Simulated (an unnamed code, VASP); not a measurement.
# ZrO2 (amorphous ZrO2 at 5.04 g/cm^3) in two plane-wave programs, part 2 of 2

One calculation is typed for both programs; each brings its own data sets. How far apart do they land? Of the first pair: The structure shown is the start of the unnamed-code relaxation below; VASP solves that cell, so the two are compared at the walk's first step.

VASP 6.6.1 and the unnamed code.

So far: Set-up; the unnamed code: relaxation, PBE.

## Step 3: VASP: single point, PBE, start cell, pair 1

Level of this step: PBE; plane waves and PAW (Zr_sv, O) (VASP).

The same cell, functional and mesh now go to VASP, with its own data sets.

Lines of VASP's logs that name or quote its potential files are left out.

The input, INCAR:

```
SYSTEM = ZrO2
PREC = Accurate
ENCUT = 520
EDIFF = 1E-06
NELM = 120
ISMEAR = 0
SIGMA = 0.01
LREAL = Auto
ALGO = Normal
GGA = PE
NBANDS = 400
LASPH = .TRUE.
LORBIT = 11
LWAVE = .FALSE.
LCHARG = .FALSE.
ISIF = 2
GGA_COMPAT = .FALSE.
EFERMI = MIDGAP
NCORE = 2
```

The input, POSCAR:

```
ZrO2
1.0
   10.4337000000      0.0000000000      0.0000000000
    0.0000000000     10.4337000000      0.0000000000
    0.0000000000      0.0000000000     10.4337000000
Zr O
28 56
Direct
    0.9906552805      0.2876544275      0.7036430030
    0.9368392804      0.9497014482      0.3957081381
    0.7339294785      0.0460431103      0.8600017252
    0.4387609381      0.0366504692      0.7536636093
    0.2623134650      0.4226592676      0.3145384667
    0.6166077231      0.5167102754      0.2846737016
    0.3619521359      0.1285737562      0.1192002837
    0.3952960120      0.6584145605      0.4887432071
    0.7088856302      0.7390666782      0.5312497005
    0.6748516825      0.4918101920      0.6977486414
    0.9207855315      0.3098708991      0.3390551770
    0.5097424691      0.7294056758      0.8567909754
    0.6798642859      0.8080930063      0.1664222663
    0.2870601992      0.4027238659      0.6862091109
    0.4412624476      0.9705186080      0.3960723425
    0.6945091387      0.1014980304      0.2301580456
    0.2068585449      0.7279776110      0.8087639093
    0.6705962410      0.2267460249      0.5372782426
    0.5153301322      0.3401669590      0.9826523668
    0.1410813039      0.3562302922      0.0386344250
    0.8416477376      0.6928702186      0.9121500522
    0.9906840335      0.9277437534      0.7013044270
    0.2047979145      0.1521128650      0.4980208363
    0.0291842779      0.6075313647      0.5271763612
    0.3187555709      0.7416161093      0.1554769641
    0.8228816240      0.3676835638      0.0077441368
    0.0130538543      0.6375590634      0.2112385827
    0.1075169882      0.9691863864      0.0593078199
    0.6582899643      0.7270766842      0.9851730450
    0.3381063285      0.3370999741      0.1309890068
    0.0223410679      0.0155361952      0.2317586283
    0.8609314050      0.7204059921      0.1125391759
    0.2116219558      0.5768135944      0.4465721652
    0.7158342678      0.3687570085      0.3818108629
    0.1888783461      0.2198453090      0.6931960858
    0.5120139548      0.6831517103      0.1865301858
    0.5370194658      0.3423809387      0.6433384130
    0.3659296319      0.8455006374      0.7549574935
    0.7450568830      0.9998754037      0.0589915370
    0.6935411216      0.2441032424      0.9158496027
    0.3064972158      0.1039516183      0.3200302865
    0.6259716112      0.0920382990      0.6857490631
    0.5744270968      0.1214238477      0.4007207414
    0.7954225251      0.5057841418      0.8643817629
    0.1756615582      0.1550456693      0.0417972531
    0.5369619598      0.9503531825      0.2194715202
    0.5289015402      0.8231883225      0.5015382846
    0.7135340292      0.6795480031      0.3357006623
    0.9074441473      0.1053988518      0.7496573603
    0.8007418270      0.3353172892      0.6455044711
    0.0872653038      0.7571043829      0.6497694969
    0.9683813029      0.5036947583      0.3615016725
    0.1180597487      0.9167505295      0.8625032347
    0.0359220602      0.6628041826      0.8869241017
    0.4333841303      0.5102887758      0.3484286495
    0.2074527732      0.5644306430      0.1842682845
    0.5798709949      0.5789796525      0.5338087160
    0.1075265725      0.3170878979      0.2487324727
    0.9705186080      0.4727661328      0.0965045957
    0.0749302740      0.0046388146      0.5320835370
    0.3634568753      0.0483433490      0.5683985547
    0.4239243988      0.1671794282      0.9112203724
    0.0894409462      0.4618304149      0.6596796918
    0.3066026434      0.9397816690      0.0921724796
    0.2912102131      0.3317327506      0.4911105361
    0.9887479993      0.3108580849      0.9056710467
    0.2614987972      0.4064425851      0.8844225922
    0.3349435004      0.8002817792      0.3515435560
    0.9970192741      0.7539511391      0.3806894965
    0.0306027584      0.2603486778      0.4998706116
    0.6584912351      0.7000009584      0.7283034782
    0.5320356154      0.5002731533      0.8544140621
    0.6533252825      0.4406011290      0.1029836012
    0.5647085885      0.9326892665      0.8663657188
    0.8263415663      0.1402953890      0.4092987147
    0.8521809138      0.8769180636      0.8381782110
    0.8311624831      0.2468156071      0.1699205459
    0.8454623000      0.8810584932      0.5638268304
    0.3399944411      0.7022724441      0.9587490535
    0.8405934616      0.6003527033      0.5925127232
    0.3303238544      0.6022695688      0.6772956861
    0.7666312047      0.9250409730      0.3025580571
    0.1206091799      0.7853781496      0.1307781516
    0.5461916674      0.2009641834      0.1360974534
```

The input, KPOINTS:

```
Automatic mesh
0
Gamma
1 1 1
0 0 0
```

Potentials, in the order of the species: Zr_sv and O (PBE family, release 64).

On the command line:

```
$ mpirun -np 8 vasp_gam
```

Numbers of over 12 decimals in the logs are rounded to 6 here.

The log of the run:

```text
[banner, memory and clock lines left out]
running    8 mpi-ranks, on    1 nodes
[...]
LDA part: xc-table for (Slater+PW92), standard interpolation
 POSCAR, INCAR and KPOINTS ok, starting setup
[...]
entering main loop
       N       E                     dE             d eps       ncg     rms          rms(c)
DAV:   1     0.927131168240E+04    0.92713E+04   -0.42328E+05   800   0.179E+03
DAV:   2     0.685623651763E+02   -0.92027E+04   -0.88362E+04   928   0.530E+02
DAV:   3    -0.898915449036E+03   -0.96748E+03   -0.96250E+03  1000   0.166E+02
DAV:   4    -0.960921726020E+03   -0.62006E+02   -0.61937E+02  1328   0.356E+01
[...]
DAV:  16    -0.788908516633E+03   -0.38840E-05   -0.17968E-05   992   0.795E-03    0.679E-03
DAV:  17    -0.788908518924E+03   -0.22906E-05   -0.75666E-06   792   0.468E-03    0.360E-03
DAV:  18    -0.788908519654E+03   -0.73015E-06   -0.20731E-06   608   0.296E-03
   1 F= -.78890852E+03 E0= -.78890852E+03  d E =0.000000E+00
```

From OUTCAR (step 3):

```text
  FREE ENERGIE OF THE ION-ELECTRON SYSTEM (eV)
  ---------------------------------------------------
  free  energy   TOTEN  =      -788.9085196537 eV

  energy  without entropy=     -788.9085196537  energy(sigma->0) =     -788.90851965
```

The run ends at a pressure of -5.69 GPa, with forces up to 1.8 eV/Å.

## Step 4: Side by side

Known differences besides the potentials themselves: fixed occupations in the unnamed code, narrow Gaussian smearing in VASP; the cutoff is 420 eV in the unnamed code and 520 eV in VASP (PREC = Accurate, projectors in real space). Total energies have different zeros and are not compared.

Forces on 10 of the 84 atoms, those with the largest forces and the largest differences (eV/Å; atoms numbered as in POSCAR):

```tsv
atom	unnamed code x, y, z	VASP x, y, z
Zr2	0.551, 0.153, -1.560	0.562, 0.156, -1.554
Zr4	0.724, -0.283, 0.642	0.688, -0.258, 0.633
Zr9	0.190, 0.236, -0.439	0.206, 0.272, -0.446
Zr10	-1.065, -0.842, 0.139	-1.058, -0.851, 0.137
Zr13	-0.977, -0.379, 0.421	-0.981, -0.386, 0.416
Zr14	-0.481, -0.094, 0.852	-0.440, -0.093, 0.852
Zr17	-1.728, -0.221, 0.338	-1.716, -0.236, 0.337
Zr18	-1.113, 0.198, 0.360	-1.112, 0.191, 0.361
Zr21	1.222, -0.333, -0.110	1.224, -0.333, -0.120
Zr28	0.213, -0.272, 1.150	0.185, -0.267, 1.123
```

The forces differ by 10 meV/Å r.m.s., which is 2.6 % of the r.m.s. force of 0.385 eV/Å (both taken over all components).

## Step 5: unnamed code: relaxation, PBE

This run makes the geometry at which the two programs are then compared. The cell compared in this pair holds 1078.57 Å³, against 1135.83 Å³ for the pair before.

The structure compared here is the end of the unnamed-code relaxation.

This is the run of step 2 again, met here at its other cell.

## Step 6: VASP: single point, PBE, relaxed cell, pair 2

The same cell, functional and mesh now go to VASP, with its own data sets.

Changes to INCAR since step 3:

```diff
@@ -2,3 +2,3 @@
 PREC = Accurate
-ENCUT = 520
+ENCUT = 600
 EDIFF = 1E-06
```

The input, POSCAR:

```
ZrO2
1.0
   10.1632880000      0.1253450000      0.2460400000
    0.1253450000     10.4839340000      0.1082050000
    0.2460400000      0.1082050000     10.1310140000
Zr O
28 56
Direct
    0.9837700000      0.2939100000      0.7036400000
    0.9346600000      0.9603500000      0.3933700000
    0.7323800000      0.0496200000      0.8693300000
    0.4395800000      0.0211000000      0.7720000000
    0.2306700000      0.4343900000      0.3106200000
    0.6160400000      0.5253100000      0.2780900000
    0.3798000000      0.0980200000      0.1290000000
    0.4001700000      0.6596700000      0.4844400000
    0.7302100000      0.7480900000      0.4973100000
    0.6711600000      0.4986000000      0.6881300000
    0.9136600000      0.3148000000      0.3379200000
    0.5308000000      0.7199800000      0.8660500000
    0.6879600000      0.8219900000      0.1592100000
    0.2963700000      0.3980700000      0.6760700000
    0.4480800000      0.9641600000      0.4073600000
    0.6952700000      0.1160600000      0.2337000000
    0.2162900000      0.7215700000      0.8172500000
    0.6495400000      0.2291800000      0.5458600000
    0.4971600000      0.3406000000      0.9760400000
    0.1604400000      0.3121900000      0.0224800000
    0.8756400000      0.6813100000      0.9215100000
    0.9883900000      0.9293100000      0.7077600000
    0.2065900000      0.1523100000      0.5032600000
    0.0299000000      0.6093100000      0.5386800000
    0.3218000000      0.7233600000      0.1683700000
    0.8094100000      0.3806000000      0.0041100000
    0.9899200000      0.6514500000      0.2158600000
    0.1032700000      0.9462700000      0.0693900000
    0.6819700000      0.7122400000      0.9887000000
    0.3364200000      0.3276600000      0.1275400000
    0.9936400000      0.0256400000      0.2173200000
    0.8951300000      0.7877400000      0.0964300000
    0.2141100000      0.5818700000      0.4507200000
    0.7135200000      0.3736600000      0.3708300000
    0.1828300000      0.2227000000      0.6978100000
    0.5260300000      0.7125300000      0.1922200000
    0.5180200000      0.3573500000      0.6326400000
    0.3780300000      0.8383000000      0.7704200000
    0.7431700000      0.0085600000      0.0643700000
    0.6865100000      0.2551600000      0.9097000000
    0.2994000000      0.0899700000      0.3248800000
    0.6164500000      0.0958900000      0.6954200000
    0.5673400000      0.1265100000      0.4073700000
    0.8156500000      0.5108900000      0.8385700000
    0.1850800000      0.1281800000      0.0411600000
    0.5276200000      0.9706400000      0.2133900000
    0.5362000000      0.8202600000      0.5059600000
    0.7525500000      0.6662900000      0.2932600000
    0.9086500000      0.1072400000      0.7642700000
    0.7947000000      0.3326600000      0.6343000000
    0.0820800000      0.7497600000      0.6639600000
    0.9977400000      0.4977300000      0.3648400000
    0.1200600000      0.9048300000      0.8654100000
    0.0719100000      0.6482800000      0.9287800000
    0.4129600000      0.5332500000      0.3117300000
    0.1860800000      0.5694500000      0.1735500000
    0.5869700000      0.5780300000      0.4877900000
    0.0927100000      0.3191900000      0.2181300000
    0.8916600000      0.5298200000      0.0938500000
    0.0741400000      0.0026200000      0.5278200000
    0.3622700000      0.0454500000      0.5833500000
    0.4296100000      0.1473800000      0.9211800000
    0.0909300000      0.4605000000      0.6695200000
    0.3092300000      0.9173300000      0.0859900000
    0.2934600000      0.3291200000      0.4780100000
    0.9943300000      0.3174400000      0.9120000000
    0.3039500000      0.3765700000      0.8756800000
    0.3326500000      0.8050000000      0.3662000000
    0.9636300000      0.7547600000      0.3976600000
    0.0290000000      0.2590200000      0.4958600000
    0.6426800000      0.6962600000      0.7016900000
    0.5452300000      0.5066700000      0.8524000000
    0.6235700000      0.4418300000      0.0956900000
    0.5793900000      0.9210400000      0.8749900000
    0.8224400000      0.1431400000      0.4089800000
    0.8484300000      0.8675400000      0.8411400000
    0.8334800000      0.2541700000      0.1624200000
    0.8379300000      0.8895100000      0.5780800000
    0.3514100000      0.6774700000      0.9701800000
    0.8337300000      0.5939800000      0.5767000000
    0.3310200000      0.5980200000      0.6766100000
    0.7467300000      0.9157400000      0.3288900000
    0.1278500000      0.7950400000      0.1891500000
    0.5483700000      0.2041400000      0.1381500000
```

KPOINTS is that of step 3.

On the command line:

```
$ mpirun -np 8 vasp_gam
```

The log of the run:

```text
[... set-up lines as in an earlier step ...]
 entering main loop
       N       E                     dE             d eps       ncg     rms          rms(c)
DAV:   1     0.100982213749E+05    0.10098E+05   -0.45955E+05   800   0.201E+03
DAV:   2     0.166221391387E+03   -0.99320E+04   -0.95189E+04   920   0.565E+02
DAV:   3    -0.889921782607E+03   -0.10561E+04   -0.10505E+04   992   0.179E+02
DAV:   4    -0.958588403542E+03   -0.68667E+02   -0.68591E+02  1344   0.377E+01
[...]
DAV:  16    -0.792369749407E+03   -0.38188E-06   -0.19541E-05  1008   0.821E-03    0.894E-03
DAV:  17    -0.792369750657E+03   -0.12501E-05   -0.52134E-06   800   0.417E-03    0.465E-03
DAV:  18    -0.792369750887E+03   -0.23001E-06   -0.35763E-06   752   0.348E-03
   1 F= -.79236975E+03 E0= -.79236975E+03  d E =0.000000E+00
```

From OUTCAR (step 6):

```text
  FREE ENERGIE OF THE ION-ELECTRON SYSTEM (eV)
  ---------------------------------------------------
  free  energy   TOTEN  =      -792.3697508868 eV

  energy  without entropy=     -792.3697508868  energy(sigma->0) =     -792.36975089
```

The run ends at a pressure of 0.08 GPa, with forces up to 0.086 eV/Å.

## Step 7: Differences

What differs besides the data sets and the points named for the pairs above, as far as they apply: the cutoff is 420 eV in the unnamed code and 600 eV in VASP (PREC = Accurate, projectors in real space). Total energies have different zeros and are not compared.

The two programs side by side:

```tsv
quantity	unnamed code	VASP	difference
pressure (GPa)	-0.01	0.08	-0.09
gap on the k mesh (eV)	3.483	3.478	+0.006
```

The largest component of a force difference here is 50 meV/Å. A gap on the mesh is an upper bound, since the band edges may lie between its points.

## Step 8: Outcome

```
r.m.s. force difference (single point, PBE, start cell, pair 1)   : 2.6 % of the r.m.s. force
r.m.s. force difference (single point, PBE, relaxed cell, pair 2) : 14 meV/Å
```

What this shows: The r.m.s. force difference is 14 meV/Å (single point, PBE, relaxed cell, pair 2), beyond the 12 meV/Å picked in this series as the mark of a large difference. What causes the difference of the single point, PBE, relaxed cell, pair 2 pair stays open here. Such differences can come from data sets, numerical settings and the points named under the comparisons, not from the functional's error against experiment.

[Lines on the potential files, build, host, timing and source positions are cut from VASP's logs without a mark.]

[Logs are printed without paths, hosts, clocks, repeated set-up lines and the standing remarks that a program may print on its own settings, such as how far it seeks lower states.]

[Hosts, paths, dates, database ids (printed as entryN), source tags and the programs' standing remarks are cut or masked in the printed files.]

[VASP runs that did not converge can be left out without a line of their own.]
